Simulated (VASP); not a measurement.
These are PBEsol GGA, VASP's PBE PAW potentials (set 64) (plane waves; VASP 6.6.1) values and carry that method's errors.

The input files of a VASP run:

KPOINTS:
```
Automatic mesh
0
Gamma
8 8 8
0 0 0
```

POSCAR:
```
AlSb
1.0
  0.0000000000   3.0842084677   3.0842084677
  3.0842084677   0.0000000000   3.0842084677
  3.0842084677   3.0842084677   0.0000000000
Al Sb
1 1
direct
  0.0000000000   0.0000000000   0.0000000000
  0.2500000000   0.2500000000   0.2500000000
```

### INCAR
```
# general
SYSTEM   =  AlSb
PREC     =  Accurate
ENCUT    =  480
LREAL    =  F
LASPH    =  T

# electronic loop
EDIFF    =  1E-7
NELM     =  100
ALGO     =  Normal
LMAXMIX  =  4

# smearing
ISMEAR   =  0
SIGMA    =  0.05

# functional
GGA      =  PS

# ions
IBRION   =  2
NSW      =  40
ISIF     =  3
EDIFFG   =  -0.01
PSTRESS  =  100

# output
LWAVE    =  F
LCHARG   =  F
```

POTCAR, in this order: Al Sb (PBE.64 set). Program: vasp_std.

Question: What will the output report for the number of irreducible k-points (NKPTS), number of bands (NBANDS), largest plane-wave count, number of space-group operations, FFT grid (NGX, NGY, NGZ)?

Answer: 
```json
{
  "number of irreducible k-points (NKPTS)": "29",
  "number of bands (NBANDS)": "8",
  "largest_plane_wave_count": "1424",
  "number_of_space_group_operations": "24",
  "FFT grid (NGX, NGY, NGZ)": "32 × 32 × 32"
}
```

The compound is AlSb in the zinc blende structure. This run relaxes it under an external pressure of 10 GPa. Symmetry was kept, so distortions that lower it aren't found.
